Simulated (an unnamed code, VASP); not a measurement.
# Cross-check of TaS2 (1T-TaS2 bilayer, AB) between VASP and the unnamed code, part 2 of 2

One calculation is typed for both programs; each brings its own data sets. How far apart do they land? The structure shown is the start of the unnamed-code relaxation below; VASP solves that cell, so the two are compared at the walk's first step.

VASP 6.6.1 and the unnamed code.

So far: Starting point; the unnamed code: relaxation, PBEsol with D3(BJ).

### Step 3. VASP: single point, PBEsol with D3(BJ), start cell

Level of this step: PBEsol with D3(BJ), zero-moment start; plane waves and PAW (S, Ta_pv) (VASP).

The same cell, functional, mesh and smearing now go to VASP, with its own data sets.

Lines of VASP's logs that name or quote its potential files are left out.

The input, INCAR:

```
SYSTEM = TaS2
PREC = Accurate
ENCUT = 400
EDIFF = 1E-06
NELM = 200
ISMEAR = -1
SIGMA = 0.05
LREAL = .FALSE.
ALGO = Normal
GGA = PS
IVDW = 12
NBANDS = 32
ISPIN = 2
MAGMOM = -0 -0 0 0 0 -0
LASPH = .TRUE.
LMAXMIX = 4
LORBIT = 11
LWAVE = .FALSE.
LCHARG = .FALSE.
ISIF = 2
LDIPOL = .TRUE.
IDIPOL = 3
DIPOL = 0.5 0.5 0.5
LVHAR = .TRUE.
GGA_COMPAT = .FALSE.
NELMDL = -8
KPAR = 2
```

The input, POSCAR:

```
TaS2
1.0
    3.3400000000      0.0000000000      0.0000000000
   -1.6700000000      2.8925250000      0.0000000000
    0.0000000000      0.0000000000     50.9759200000
S Ta
4 2
Direct
    0.6666666667      0.3333333333      0.4021506625
    0.3333333333      0.6666666667      0.4705743418
    0.0000000000      0.0000000000      0.5294256582
    0.6666666667      0.3333333333      0.5978493375
    0.0000000000      0.0000000000      0.4363625021
    0.3333333333      0.6666666667      0.5636374979
```

The input, KPOINTS:

```
Automatic mesh
0
Gamma
12 12 1
0 0 0
```

Potentials, in the order of the species: S and Ta_pv (PBE family, release 64).

Started as:

```sh
mpirun -np 2 vasp_std
```

Numbers of over 12 decimals in the logs are rounded to 6 here.

What it wrote:

```text
[banner, memory and clock lines left out]
running    2 mpi-ranks, on    1 nodes
 distrk:  each k-point on    1 cores,    2 groups
 distr:  one band on    1 cores,    1 groups

 POSCAR found type information on POSCAR S Ta
 POSCAR found :  2 types and       6 ions
|                                                                             |
|               ----> ADVICE to this user running VASP <----                  |
|                                                                             |
|     You enforced a specific xc type in the INCAR file but a different       |
|     [... a line on the potential file left out ...]
|     I HOPE YOU KNOW WHAT YOU ARE DOING!                                     |
|                                                                             |

 LDA part: xc-table for (Slater+PW92), standard interpolation
|                                                                             |
|           W    W    AA    RRRRR   N    N  II  N    N   GGGG   !!!           |
|           W    W   A  A   R    R  NN   N  II  NN   N  G    G  !!!           |
|           W    W  A    A  R    R  N N  N  II  N N  N  G       !!!           |
|           W WW W  AAAAAA  RRRRR   N  N N  II  N  N N  G  GGG   !            |
|           WW  WW  A    A  R   R   N   NN  II  N   NN  G    G                |
|           W    W  A    A  R    R  N    N  II  N    N   GGGG   !!!           |
|                                                                             |
|     One of the lattice vectors is very long (>50 A), but AMIN is rather     |
|     large. This can spoil convergence since charge sloshing might occur     |
|     along the long lattice vector. If problems with convergence are         |
|     observed, try to decrease AMIN to a smaller value (e.g. 0.01).          |
|     Note: This warning only applies if the self-consistency cycle is        |
|     used.                                                                   |
|                                                                             |

 POSCAR, INCAR and KPOINTS ok, starting setup
 FFT: planning ... GRIDC
 FFT: planning ... GRID_SOFT
 FFT: planning ... GRID
 WAVECAR not read
 entering main loop
       N       E                     dE             d eps       ncg     rms          rms(c)
DAV:   1     0.287105826268E+03    0.28711E+03   -0.17839E+04  3024   0.879E+02
DAV:   2    -0.133385536021E+02   -0.30044E+03   -0.29079E+03  3504   0.208E+02
DAV:   3    -0.502017421720E+02   -0.36863E+02   -0.36403E+02  3080   0.699E+01
DAV:   4    -0.513101268584E+02   -0.11084E+01   -0.10990E+01  3240   0.141E+01
DAV:   5    -0.513427153506E+02   -0.32588E-01   -0.32528E-01  3320   0.231E+00
DAV:   6    -0.513437024043E+02   -0.98705E-03   -0.98645E-03  3272   0.413E-01
DAV:   7    -0.513437514834E+02   -0.49079E-04   -0.49069E-04  3448   0.860E-02
DAV:   8    -0.513437535294E+02   -0.20460E-05   -0.20456E-05  3040   0.163E-02    0.221E+01
DAV:   9    -0.483725447983E+02    0.29712E+01   -0.10822E+01  2784   0.179E+01    0.125E+01
DAV:  10    -0.481690014519E+02    0.20354E+00   -0.39529E+00  2808   0.946E+00    0.477E+00
DAV:  11    -0.478139783334E+02    0.35502E+00   -0.73811E-01  3000   0.540E+00    0.126E+00
DAV:  12    -0.478204678198E+02   -0.64895E-02   -0.10289E-01  3168   0.142E+00    0.722E-01
DAV:  13    -0.478152589162E+02    0.52089E-02   -0.19083E-02  2944   0.825E-01    0.321E-01
DAV:  14    -0.478149022856E+02    0.35663E-03   -0.28889E-03  2920   0.329E-01    0.151E-01
[...]
DAV:  22    -0.478146924098E+02   -0.28411E-04   -0.94161E-07  2272   0.450E-03    0.191E-03
DAV:  23    -0.478147285311E+02   -0.36121E-04   -0.70543E-07  2080   0.252E-03    0.148E-03
DAV:  24    -0.478147455865E+02   -0.17055E-04   -0.45206E-07  2192   0.164E-03    0.102E-03
DAV:  25    -0.478147540606E+02   -0.84741E-05   -0.79396E-08  1856   0.868E-04    0.545E-04
DAV:  26    -0.478147645810E+02   -0.10520E-04   -0.26162E-07  1872   0.123E-03    0.563E-04
DAV:  27    -0.478147674383E+02   -0.28574E-05   -0.50362E-08  1696   0.581E-04    0.317E-04
DAV:  28    -0.478147694372E+02   -0.19988E-05   -0.47740E-08  1760   0.448E-04    0.130E-04
DAV:  29    -0.478147704234E+02   -0.98628E-06   -0.18492E-08  1584   0.285E-04
   1 F= -.49496228E+02 E0= -.49482536E+02  d E =-.273839E-01  mag=     0.0000
```

OUTCAR, selected parts (step 3):

```text
ion  position               nearest neighbor table
   1  0.667  0.333  0.402-   5 2.60   5 2.60   5 2.60
   2  0.333  0.667  0.471-   5 2.60   5 2.60   5 2.60
   3  0.000  0.000  0.529-   6 2.60   6 2.60   6 2.60
   4  0.667  0.333  0.598-   6 2.60   6 2.60   6 2.60
   5  0.000  0.000  0.436-   1 2.60   1 2.60   2 2.60   2 2.60   1 2.60   2 2.60
   6  0.333  0.667  0.564-   4 2.60   4 2.60   3 2.60   3 2.60   4 2.60   3 2.60

  LATTYP: Found a hexagonal cell.
 ALAT       =     3.3400000000
 C/A-ratio  =    15.2622514970

 Subroutine GETGRP returns: Found 12 space group operations
 (whereof  6 operations were pure point group operations)

The static configuration has the point symmetry C_3v.
 The point group associated with its full space group is D_3d.

 Found     19 irreducible k-points:

   k-points           NKPTS =     19   k-points in BZ     NKDIM =     19   number of bands    NBANDS=     32

   dimension x,y,z NGX =    24 NGY =   24 NGZ =  336
   dimension x,y,z NGXF=    48 NGYF=   48 NGZF=  672

   ENCUT  =  400.0 eV  29.40 Ry    5.42 a.u.   5.45  5.45 83.13*2*pi/ulx,y,z

   NELECT =      46.0000    total number of electrons

 k-points in reciprocal lattice and weights: Automatic mesh
   0.00000000  0.00000000  0.00000000       0.007
   0.08333333  0.00000000  0.00000000       0.042
   0.16666667  0.00000000  0.00000000       0.042
   0.25000000  0.00000000  0.00000000       0.042
   0.33333333  0.00000000  0.00000000       0.042
   0.41666667  0.00000000  0.00000000       0.042
   0.50000000  0.00000000  0.00000000       0.021
   0.08333333  0.08333333  0.00000000       0.042
   0.16666667  0.08333333  0.00000000       0.083
[...]
0.33333333  0.25000000  0.00000000       0.083
   0.33333333  0.33333333  0.00000000       0.014

 dipolmoment           0.000000      0.000000     -0.000000 electrons x Angstroem

 average (electrostatic) potential at core
       1 -94.4359       2 -94.5018       3 -94.5018       4 -94.4359       5 -46.3542
       6 -46.3542

 E-fermi :  -2.9273

 spin component 1
 k-point     1 :       0.0000    0.0000    0.0000
  band No.  band energies     occupation
    ...
     17      -5.3417      1.00000
     18      -4.9751      1.00000
     19      -3.1604      0.99063
     20      -2.9775      0.73200
     21      -2.9775      0.73200
     22      -2.9091      0.40980
     23      -2.9091      0.40980
     24      -2.6627      0.00501
     25      -2.2758      0.00000
     26      -2.2758      0.00000
    ...

 k-point     2 :       0.0833    0.0000    0.0000
  band No.  band energies     occupation
    ...
     19      -3.8098      1.00000
     20      -3.7381      1.00000
     21      -3.3428      0.99975
     22      -3.2784      0.99911
     23      -3.0291      0.88459
     24      -2.6021      0.00149
     25      -2.1052      0.00000
     26      -2.0007      0.00000
     27      -1.9413      0.00000
     28      -1.9045      0.00000
    ...

 k-point     3 :       0.1667    0.0000    0.0000
  band No.  band energies     occupation
    ...
     19      -4.8828      1.00000
     20      -4.5775      1.00000
     21      -3.8173      1.00000
     22      -3.7480      1.00000
     23      -3.0926      0.96465
     24      -2.8718      0.24769
     25      -2.0113      0.00000
     26      -1.6989      0.00000
     27      -1.5010      0.00000
     28      -1.4469      0.00000
    ...

 k-point     4 :       0.2500    0.0000    0.0000
  band No.  band energies     occupation
    ...
     20      -4.8986      1.00000
     21      -4.0865      1.00000
     22      -4.0042      1.00000
     23      -3.4573      0.99998
     24      -3.2869      0.99925
     25      -1.7234      0.00000
     26      -1.3387      0.00000
     27      -1.1012      0.00000
     28      -1.0427      0.00000
     29       0.3010      0.00000
    ...

 k-point     5 :       0.3333    0.0000    0.0000
  band No.  band energies     occupation
    ...
     20      -5.3209      1.00000
     21      -4.1568      1.00000
     22      -4.0516      1.00000
     23      -3.8445      1.00000
     24      -3.6684      1.00000
     25      -1.1195      0.00000
     26      -0.7830      0.00000
     27      -0.6436      0.00000
     28      -0.6022      0.00000
     29       0.8465      0.00000
    ...

 k-point     6 :       0.4167    0.0000    0.0000
  band No.  band energies     occupation
    ...
     20      -5.4276      1.00000
     21      -4.1686      1.00000
     22      -4.0795      1.00000
     23      -4.0433      1.00000
     24      -3.9158      1.00000
     25      -0.3149      0.00000
     26      -0.1758      0.00000
     27      -0.1614      0.00000
     28      -0.0668      0.00000
     29       0.9366      0.00000
    ...

 Edisp (eV)   -1.68146

  Total      -9.73826    -9.73826   -20.35689    -0.00000     0.00000    -0.00000
  in kB     -31.68132   -31.68132   -66.22674    -0.00000     0.00000    -0.00000
  external pressure =      -43.20 kB  Pullay stress =        0.00 kB

  energy-cutoff  :      400.00
  volume of cell :      492.48
      direct lattice vectors                 reciprocal lattice vectors
     3.340000000  0.000000000  0.000000000     0.299401198  0.172859353  0.000000000
    -1.670000000  2.892525000  0.000000000     0.000000000  0.345718706  0.000000000
     0.000000000  0.000000000 50.975920000     0.000000000  0.000000000  0.019617105

 POSITION                                       TOTAL-FORCE (eV/Angst)
 -----------------------------------------------------------------------------------
      1.67000      0.96417     20.50000         0.000000      0.000000      2.764413
     -0.00000      1.92835     23.98796        -0.000000      0.000000     -2.685451
      0.00000      0.00000     26.98796         0.000000      0.000000      2.685451
      1.67000      0.96417     30.47592         0.000000      0.000000     -2.764413
      0.00000      0.00000     22.24398        -0.000000     -0.000000      0.121856
     -0.00000      1.92835     28.73194        -0.000000      0.000000     -0.121856
 -----------------------------------------------------------------------------------
    total drift:                               -0.000000      0.000000      0.000000

  FREE ENERGIE OF THE ION-ELECTRON SYSTEM (eV)
  ---------------------------------------------------
  free  energy   TOTEN  =       -49.4962284371 eV

  energy  without entropy=      -49.4688445452  energy(sigma->0) =      -49.48253649

 vacuum level on the upper side and lower side of the slab         2.490         2.490

 total charge
# of ion       s       p       d       tot
------------------------------------------
    1        1.357   2.270   0.000   3.627
    2        1.358   2.264   0.000   3.622
    3        1.358   2.264   0.000   3.622
    4        1.357   2.270   0.000   3.627
    5        0.277   6.162   2.164   8.603
    6        0.277   6.162   2.164   8.603
--------------------------------------------------
tot          5.984  21.393   4.329  31.705

 magnetization (x)
# of ion       s       p       d       tot
------------------------------------------
    1       -0.000  -0.000   0.000  -0.000
    2       -0.000  -0.000   0.000  -0.000
    3       -0.000  -0.000   0.000  -0.000
    4       -0.000  -0.000   0.000  -0.000
    5        0.000   0.000   0.000   0.000
    6        0.000   0.000   0.000   0.000
--------------------------------------------------
tot         -0.000  -0.000   0.000   0.000

[... 2 further parts left out ...]
```

### Step 4. Differences

Known differences besides the potentials themselves: the unnamed code cuts the interaction across the vacuum, VASP repeats the sheet with a dipole correction (LDIPOL); the data sets hold 50 valence electrons in the unnamed code (on its default PAW (the set named soft_2) files) and 46 in VASP; the cutoff is 420 eV in the unnamed code and 400 eV in VASP; the unnamed code makes its cores anew for this functional, VASP keeps those of its PBE data sets. Total energies have different zeros and are not compared.

Forces (eV/Å; atoms numbered as in POSCAR):

```csv
atom,"unnamed code x, y, z","VASP x, y, z"
S1,"0.000, 0.000, 2.774","0.000, 0.000, 2.764"
S2,"0.000, 0.000, -2.693","0.000, 0.000, -2.685"
S3,"0.000, 0.000, 2.693","0.000, 0.000, 2.685"
S4,"0.000, 0.000, -2.774","0.000, 0.000, -2.764"
Ta5,"0.000, 0.000, 0.124","0.000, 0.000, 0.122"
Ta6,"0.000, 0.000, -0.124","0.000, 0.000, -0.122"
```

The forces differ by 4.1 meV/Å r.m.s., which is 0.3 % of the r.m.s. force of 1.285 eV/Å (both taken over all components). Moments aren't recorded for both runs of this pair, so they may hold unlike magnetic states. Where the cell holds vacuum, a pressure given here is an average over it and none of the material.

### Step 5. What came out

| Item | Value |
| --- | --- |
| r.m.s. force difference (single point, PBEsol with D3(BJ), start cell) | 0.32 % of the r.m.s. force |

**Reading.** The r.m.s. force difference is 0.32 % of the r.m.s. force (single point, PBEsol with D3(BJ), start cell), within the 3 % picked in this series as the mark of a large difference. The data sets hold unlike numbers of valence electrons (50 in the unnamed code and 46 in VASP), so part of the differences may come from the potentials. Such differences can come from data sets, numerical settings and the points named under the comparisons, not from the functional's error against experiment.

[Lines on the potential files, build, host, timing and source positions are cut from VASP's logs without a mark.]

[Logs are printed without paths, hosts, clocks, repeated set-up lines and the standing remarks that a program may print on its own settings, such as how far it seeks lower states.]

[Hosts, paths, dates, database ids (printed as entryN), source tags and the programs' standing remarks are cut or masked in the printed files.]

[VASP runs that did not converge can be left out without a line of their own.]
